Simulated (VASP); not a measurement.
# Energy of a grain boundary: S3(112) boundary in bcc Mo, shift (0, 0.5), part 2 of 3

Wanted: the energy of this boundary, from the rigid shift typed at the start.

VASP 6.6.1; PBE; plane waves and PAW (Mo).

So far. Step 2 (Relax the bicrystal): The run ended after 40 ionic steps, 2.656 eV below its first step, once the forces on the free atoms met EDIFFG = -0.03.

## 3. Relax the single crystal slab

System of this step: Mo slab, plane (1, 1, 2). The cell holds 15 atoms: 15 Mo. Its edges and angles: a = 2.725 Å, b = 4.451 Å, c = 28.987 Å, α = 90.0°, β = 90.0°, γ = 90.0°. Vacuum lies along c.

A slab without the boundary but with the same free faces lets the surface energies cancel.

Contents of INCAR:

```
SYSTEM = Mo
PREC = Normal
ENCUT = 300
EDIFF = 1E-05
NELM = 120
ISMEAR = -1
SIGMA = 0.1
LREAL = Auto
ALGO = Fast
GGA = PE
NBANDS = 60
LORBIT = 11
LWAVE = .FALSE.
LCHARG = .FALSE.
KPAR = 4
IBRION = 2
NSW = 60
ISIF = 2
EDIFFG = -0.03
POTIM = 0.4
MAXMIX = 40
```

Contents of POSCAR:

```
Mo
1.0
    2.7253819457      0.0000000000      0.0000000000
    0.0000000000      4.4505300808      0.0000000000
    0.0000000000      0.0000000000     28.9866031814
Mo
15
Selective dynamics
Direct
    0.3333333332      0.0000000000      0.1724934781  F F F
    0.6666666665      0.5000000000      0.2168159315  F F F
    0.9999999999      0.0000000000      0.2611383850  F F F
    0.3333333332      0.5000000000      0.3054608384  T T T
    0.6666666665      0.0000000000      0.3497832919  T T T
    0.9999999999      0.5000000000      0.3941057453  T T T
    0.3333333332      0.0000000000      0.4384281987  T T T
    0.6666666666      0.5000000000      0.4827506522  T T T
    0.9999999999      0.0000000000      0.5270731056  T T T
    0.3333333333      0.5000000000      0.5713955591  T T T
    0.6666666666      0.0000000000      0.6157180125  T T T
    1.0000000000      0.5000000000      0.6600404660  T T T
    0.3333333333      0.0000000000      0.7043629194  T T T
    0.6666666667      0.5000000000      0.7486853729  T T T
    0.0000000000      0.0000000000      0.7930078263  T T T
```

Contents of KPOINTS:

```
Automatic mesh
0
Gamma
9 5 1
0 0 0
```

Potentials, in the order of the species: Mo (PBE family, release 64).

Run with:

```sh
mpirun -np 4 vasp_std
```

What it wrote:

```text
[banner, memory and clock lines left out]
running    4 mpi-ranks, on    1 nodes
 distrk:  each k-point on    1 cores,    4 groups
 distr:  one band on    1 cores,    1 groups

 POSCAR found type information on POSCAR Mo
 POSCAR found :  1 types and      15 ions
 LDA part: xc-table for (Slater+PW92), standard interpolation
 POSCAR, INCAR and KPOINTS ok, starting setup
 FFT: planning ... GRIDC
 FFT: planning ... GRID_SOFT
 FFT: planning ... GRID
 WAVECAR not read
 entering main loop
       N       E                     dE             d eps       ncg     rms          rms(c)
DAV:   1     0.253104898799E+03    0.25310E+03   -0.28119E+04  1840   0.824E+02
DAV:   2    -0.127899646275E+03   -0.38100E+03   -0.35164E+03  2104   0.213E+02
DAV:   3    -0.170653934115E+03   -0.42754E+02   -0.40917E+02  2952   0.544E+01
DAV:   4    -0.172710145382E+03   -0.20562E+01   -0.19897E+01  2672   0.124E+01
DAV:   5    -0.172819955132E+03   -0.10981E+00   -0.10767E+00  2984   0.266E+00    0.547E+01
RMM:   6    -0.218892530479E+03   -0.46073E+02   -0.17031E+02  2911   0.315E+01    0.319E+01
RMM:   7    -0.309333982163E+03   -0.90441E+02   -0.28161E+02  2855   0.442E+01    0.382E+01
RMM:   8    -0.216416421652E+03    0.92918E+02   -0.87816E+01  2209   0.220E+01    0.320E+01
RMM:   9    -0.188646592597E+03    0.27770E+02   -0.33140E+01  2295   0.120E+01    0.262E+01
RMM:  10    -0.171881368921E+03    0.16765E+02   -0.12341E+01  2394   0.708E+00    0.183E+01
RMM:  11    -0.168299267915E+03    0.35821E+01   -0.30363E+01  2581   0.970E+00    0.140E+01
RMM:  12    -0.162704235583E+03    0.55950E+01   -0.56844E+00  2245   0.549E+00    0.985E+00
RMM:  13    -0.161617017853E+03    0.10872E+01   -0.28199E+00  2547   0.322E+00    0.791E+00
RMM:  14    -0.161356178523E+03    0.26084E+00   -0.11674E+00  2314   0.219E+00    0.676E+00
RMM:  15    -0.160583295898E+03    0.77288E+00   -0.11317E+00  2315   0.222E+00    0.516E+00
RMM:  16    -0.159722804334E+03    0.86049E+00   -0.23815E+00  2571   0.262E+00    0.249E+00
RMM:  17    -0.159546686904E+03    0.17612E+00   -0.82179E-01  2601   0.167E+00    0.152E+00
RMM:  18    -0.159516512915E+03    0.30174E-01   -0.21508E-01  2609   0.868E-01    0.114E+00
RMM:  19    -0.159521216496E+03   -0.47036E-02   -0.30703E-02  2526   0.370E-01    0.993E-01
RMM:  20    -0.159502470245E+03    0.18746E-01   -0.87332E-02  2301   0.500E-01    0.562E-01
RMM:  21    -0.159498868398E+03    0.36018E-02   -0.23833E-02  2133   0.395E-01    0.346E-01
RMM:  22    -0.159496113352E+03    0.27550E-02   -0.24466E-02  2469   0.287E-01    0.201E-01
RMM:  23    -0.159496207610E+03   -0.94258E-04   -0.58267E-03  2634   0.154E-01    0.132E-01
RMM:  24    -0.159496135075E+03    0.72534E-04   -0.16368E-03  2480   0.765E-02    0.634E-02
RMM:  25    -0.159496232961E+03   -0.97885E-04   -0.41479E-04  2146   0.469E-02    0.492E-02
RMM:  26    -0.159496357503E+03   -0.12454E-03   -0.39817E-04  2334   0.402E-02    0.283E-02
RMM:  27    -0.159496495736E+03   -0.13823E-03   -0.26590E-04  2231   0.297E-02    0.254E-02
RMM:  28    -0.159496625870E+03   -0.13013E-03   -0.10851E-04  1755   0.221E-02    0.154E-02
RMM:  29    -0.159496658398E+03   -0.32528E-04   -0.76919E-05  1608   0.152E-02    0.149E-02
RMM:  30    -0.159496685447E+03   -0.27048E-04   -0.30135E-05  1148   0.103E-02    0.123E-02
RMM:  31    -0.159496713896E+03   -0.28450E-04   -0.26634E-05  1184   0.939E-03    0.758E-03
RMM:  32    -0.159496722920E+03   -0.90243E-05   -0.24822E-05  1170   0.767E-03
   1 F= -.15949672E+03 E0= -.15930641E+03  d E =-.159497E+03
 curvature:   0.00 expect dE= 0.000E+00 dE for cont linesearch  0.000E+00
 trial: gam= 0.00000 g(F)=  0.174E+00 g(S)=  0.000E+00 ort = 0.000E+00 (trialstep = 0.100E+01)
 search vector abs. value=  0.174E+00
 bond charge predicted
       N       E                     dE             d eps       ncg     rms          rms(c)
DAV:   1    -0.159628859533E+03   -0.13215E+00   -0.20210E+01  1920   0.141E+01    0.106E+00
RMM:   2    -0.159650563522E+03   -0.21704E-01   -0.18147E-01  1983   0.132E+00    0.860E-01
RMM:   3    -0.159640589038E+03    0.99745E-02   -0.66747E-02  2256   0.612E-01    0.590E-01
RMM:   4    -0.159640621246E+03   -0.32208E-04   -0.28184E-02  2234   0.368E-01    0.464E-01
RMM:   5    -0.159637249350E+03    0.33719E-02   -0.13183E-02  2224   0.282E-01    0.223E-01
RMM:   6    -0.159636452658E+03    0.79669E-03   -0.73468E-03  2560   0.166E-01    0.109E-01
RMM:   7    -0.159636756409E+03   -0.30375E-03   -0.15351E-03  2560   0.805E-02    0.829E-02
RMM:   8    -0.159636719604E+03    0.36806E-04   -0.16498E-03  2336   0.727E-02    0.342E-02
RMM:   9    -0.159636777135E+03   -0.57531E-04   -0.30108E-04  2361   0.409E-02    0.239E-02
RMM:  10    -0.159636805178E+03   -0.28043E-04   -0.70219E-05  1584   0.171E-02    0.242E-02
RMM:  11    -0.159636796208E+03    0.89697E-05   -0.39134E-05  1371   0.133E-02
   2 F= -.15963680E+03 E0= -.15945007E+03  d E =-.140073E+00
[... from here on, the cycles between the ionic steps are left out ...]
   3 F= -.15969916E+03 E0= -.15951593E+03  d E =-.202440E+00
   4 F= -.15969921E+03 E0= -.15951607E+03  d E =-.202483E+00
   5 F= -.15970882E+03 E0= -.15952560E+03  d E =-.961155E-02
   6 F= -.15971242E+03 E0= -.15952904E+03  d E =-.132114E-01
   7 F= -.15971249E+03 E0= -.15952908E+03  d E =-.132799E-01
   8 F= -.15971435E+03 E0= -.15953115E+03  d E =-.186677E-02
   9 F= -.15971476E+03 E0= -.15953161E+03  d E =-.227221E-02
  10 F= -.15971471E+03 E0= -.15953172E+03  d E =-.222914E-02
  11 F= -.15971489E+03 E0= -.15953180E+03  d E =-.240007E-02
  12 F= -.15971538E+03 E0= -.15953231E+03  d E =-.498398E-03
  13 F= -.15971567E+03 E0= -.15953257E+03  d E =-.784666E-03
  14 F= -.15971570E+03 E0= -.15953260E+03  d E =-.813336E-03
 curvature:  -2.66 expect dE=-0.602E-03 dE for cont linesearch -0.258E-05
 trial: gam= 0.59680 g(F)=  0.226E-03 g(S)=  0.000E+00 ort =-0.228E-04 (trialstep = 0.217E+01)
 search vector abs. value=  0.390E-03
 bond charge predicted
       N       E                     dE             d eps       ncg     rms          rms(c)
DAV:   1    -0.159716092503E+03   -0.40060E-03   -0.20338E-01  1824   0.149E+00    0.722E-02
RMM:   2    -0.159716074298E+03    0.18205E-04   -0.73869E-04  1840   0.112E-01    0.427E-02
RMM:   3    -0.159716064494E+03    0.98041E-05   -0.31372E-04  2091   0.506E-02    0.229E-02
RMM:   4    -0.159716032182E+03    0.32313E-04   -0.10856E-04  1989   0.260E-02    0.179E-02
RMM:   5    -0.159716058818E+03   -0.26636E-04   -0.26207E-05  1221   0.142E-02    0.139E-02
RMM:   6    -0.159716062087E+03   -0.32696E-05   -0.13006E-05  1102   0.993E-03
  15 F= -.15971606E+03 E0= -.15953298E+03  d E =-.363035E-03
 trial-energy change:   -0.000363  1 .order   -0.000323   -0.000461   -0.000184
 step:   2.8407(harm=  3.6093)  dis= 0.00317  next Energy=  -159.716092 (dE=-0.393E-03)
 reached required accuracy - stopping structural energy minimisation
```

The job ended after 6.5 min (4 MPI ranks of Intel Xeon Platinum 8259CL at 2.50GHz (Skylake/Cascade Lake), shared host; peak memory 0.96 GiB; 26 min of CPU time).

From OUTCAR (step 3):

```text
 Subroutine GETGRP returns: Found  4 space group operations
 (whereof  2 operations were pure point group operations)

The static configuration has the point symmetry C_1h.
 The point group associated with its full space group is C_2h.

 Found     15 irreducible k-points:

   k-points           NKPTS =     15   k-points in BZ     NKDIM =     15   number of bands    NBANDS=     60

   NELECT =      90.0000    total number of electrons

 E-fermi :   3.2305

 k-point     1 :       0.0000    0.0000    0.0000
  band No.  band energies     occupation
    ...
     43       2.2018      1.99993
     44       2.2588      1.99988
     45       2.6389      1.99462
     46       2.8904      1.93545
     47       3.1432      1.41066
     48       3.6419      0.03215
     49       3.7792      0.00825
     50       4.0534      0.00053
     51       4.0710      0.00045
     52       4.2241      0.00010
    ...

 k-point     2 :       0.1111    0.0000    0.0000
  band No.  band energies     occupation
    ...
     46       2.6155      1.99574
     47       2.9456      1.89051
     48       3.0533      1.70940
     49       3.0736      1.65545
     50       3.3240      0.56397
     51       3.5335      0.09216
     52       3.6609      0.02668
     53       4.0411      0.00060
     54       4.0553      0.00052
     55       4.2112      0.00011
    ...

  Total       -5.8648693     -6.0709560     -4.4456552      0.0000000      0.0000000      0.1693919
  in kB      -26.7259085    -27.6650350    -20.2586227      0.0000000      0.0000000      0.7719104
  external PRESSURE =     -24.8831887 kB  Pullay stress =       0.0000000 kB

 POSITION                                       TOTAL-FORCE (eV/Angst)
 -----------------------------------------------------------------------------------
      0.90846      0.00000      5.00000        -0.025390      0.000000      1.697523
      1.81692      2.22527      6.28476        -0.261395      0.000000     -0.943063
      2.72538      0.00000      7.56951         0.327420      0.000000     -0.712474
      0.90378      2.22527      8.83430        -0.000286      0.000000      0.006192
      1.81225      0.00000     10.15114         0.003151      0.000000      0.009854
      2.71466      2.22527     11.42601        -0.006842      0.000000     -0.004803
      0.90571      0.00000     12.71305        -0.002087      0.000000     -0.001818
      1.81829      2.22527     14.00841        -0.023777      0.000000     -0.006287
      2.72006      0.00000     15.28748        -0.018897      0.000000     -0.001521
      0.91789      2.22527     16.57996        -0.004577      0.000000      0.000308
      1.80507      0.00000     17.84216         0.004713      0.000000     -0.016904
      2.70282      2.22527     19.17013         0.004996      0.000000     -0.003599
      0.85793      0.00000     20.45431         0.001698      0.000000     -0.012062
      1.85152      2.22527     21.74625         0.007332      0.000000     -0.009335
      0.03368      0.00000     22.81456        -0.006060      0.000000     -0.002010
 -----------------------------------------------------------------------------------
    total drift:                               -0.002008      0.000000     -0.002359

  FREE ENERGIE OF THE ION-ELECTRON SYSTEM (eV)
  ---------------------------------------------------
  free  energy   TOTEN  =      -159.7160620874 eV

  energy  without entropy=     -159.3498920263  energy(sigma->0) =     -159.53297706

 total charge
# of ion       s       p       d       tot
------------------------------------------
    1        0.484   0.298   4.291   5.073
    2        0.513   0.490   4.303   5.306
    3        0.523   0.548   4.341   5.413
    4        0.521   0.563   4.347   5.431
    5        0.523   0.560   4.343   5.425
    6        0.524   0.561   4.337   5.422
    7        0.525   0.562   4.341   5.427
    8        0.525   0.563   4.342   5.430
    9        0.526   0.564   4.345   5.435
   10        0.524   0.562   4.342   5.428
   11        0.522   0.554   4.342   5.418
   12        0.520   0.556   4.346   5.422
   13        0.535   0.568   4.392   5.495
   14        0.523   0.500   4.358   5.381
   15        0.533   0.347   4.414   5.293
--------------------------------------------------
tot          7.819   7.797  65.184  80.800

[... 6 parts as in an earlier step ...]

[... 6 further parts left out ...]
```

CONTCAR:

```
Mo
   1.00000000000000
     2.7253819457000001    0.0000000000000000    0.0000000000000000
     0.0000000000000000    4.4505300808000001    0.0000000000000000
     0.0000000000000000    0.0000000000000000   28.9866031813999996
  Mo
    15
Selective dynamics
Direct
     0.3333333332000024    0.0000000000000000    0.1724934781000016   F   F   F
     0.6666666664999994    0.5000000000000000    0.2168159315000011   F   F   F
     0.9999999998999982    0.0000000000000000    0.2611383850000024   F   F   F
     0.3316171945339311    0.5000000000000000    0.3047717389398227   T   T   T
     0.6649524554336508    0.0000000000000000    0.3502011254138624   T   T   T
     0.9960669712205529    0.5000000000000000    0.3941822965608841   T   T   T
     0.3323222708603447    0.0000000000000000    0.4385837943574348   T   T   T
     0.6671700346146811    0.5000000000000000    0.4832717219770514   T   T   T
     0.9980469278042450    0.0000000000000000    0.5273982498613311   T   T   T
     0.3367929221465657    0.5000000000000000    0.5719868581156320   T   T   T
     0.6623165150546328    0.0000000000000000    0.6155311280061199   T   T   T
     0.9917215167942657    0.5000000000000000    0.6613445456247264   T   T   T
     0.3147936753381158    0.0000000000000000    0.7056470326030938   T   T   T
     0.6793610067153510    0.5000000000000000    0.7502174203444463   T   T   T
     0.0123563805522768    0.0000000000000000    0.7870725501175009   T   T   T
```

Step by step:

```csv
step,energy less that of the first step (eV),largest force (eV/Å)
1,0.0000,1.6893
2,-0.1401,1.0535
3,-0.2024,0.3160
4,-0.2025,0.3303
5,-0.2121,0.1527
6,-0.2157,0.1090
7,-0.2158,0.1059
8,-0.2176,0.0475
9,-0.2180,0.0440
10,-0.2180,0.0791
11,-0.2182,0.0520
12,-0.2187,0.0353
13,-0.2189,0.0308
14,-0.2190,0.0408
15,-0.2193,0.0246
```

The atoms that moved most (Å):

```csv
atom,dx,dy,dz,length
Mo15,0.034,0.000,-0.172,0.175
Mo13,-0.051,0.000,0.037,0.063
Mo14,0.035,0.000,0.044,0.056
Mo12,-0.023,0.000,0.038,0.044
Mo4,-0.005,0.000,-0.020,0.021
Mo10,0.009,0.000,0.017,0.020
Mo8,0.001,0.000,0.015,0.015
Mo11,-0.012,0.000,-0.005,0.013
```

The relaxed structure:

```cif
data_structure
_symmetry_space_group_name_H-M 'P 1'
_symmetry_Int_Tables_number 1
_cell_length_a 2.7254
_cell_length_b 4.4505
_cell_length_c 28.9866
_cell_angle_alpha 90.000
_cell_angle_beta 90.000
_cell_angle_gamma 90.000
_cell_volume 351.59
loop_
_atom_site_label
_atom_site_type_symbol
_atom_site_fract_x
_atom_site_fract_y
_atom_site_fract_z
_atom_site_occupancy
Mo1 Mo 0.33333 0.00000 0.17249 1
Mo2 Mo 0.66667 0.50000 0.21682 1
Mo3 Mo 0.00000 0.00000 0.26114 1
Mo4 Mo 0.33162 0.50000 0.30477 1
Mo5 Mo 0.66495 0.00000 0.35020 1
Mo6 Mo 0.99607 0.50000 0.39418 1
Mo7 Mo 0.33232 0.00000 0.43858 1
Mo8 Mo 0.66717 0.50000 0.48327 1
Mo9 Mo 0.99805 0.00000 0.52740 1
Mo10 Mo 0.33679 0.50000 0.57199 1
Mo11 Mo 0.66232 0.00000 0.61553 1
Mo12 Mo 0.99172 0.50000 0.66134 1
Mo13 Mo 0.31479 0.00000 0.70565 1
Mo14 Mo 0.67936 0.50000 0.75022 1
Mo15 Mo 0.01236 0.00000 0.78707 1
```

This step gave:

```yaml
electronic_cycles: 108
electrons: 90
free_energy_toten: -159.7161 eV
energy_at_zero_smearing: -159.5330 eV
fermi_energy: 3.231 eV
```

The run ended after 15 ionic steps, 0.219 eV below its first step, once the forces on the free atoms met EDIFFG = -0.03.

(Continued in part 3 of 3.)

[Lines on the potential files, build, host, timing and source positions are cut from VASP's logs without a mark.]

[Logs are printed without paths, hosts, clocks, repeated set-up lines and the standing remarks that a program may print on its own settings, such as how far it seeks lower states.]

[Hosts, paths, dates, database ids (printed as entryN), source tags and the programs' standing remarks are cut or masked in the printed files.]

[Runs that stopped without an error message from VASP are left out.]

[In band tables of VASP the shares of atoms and orbitals are scaled to a sum of 1 inside the atoms' spheres.]
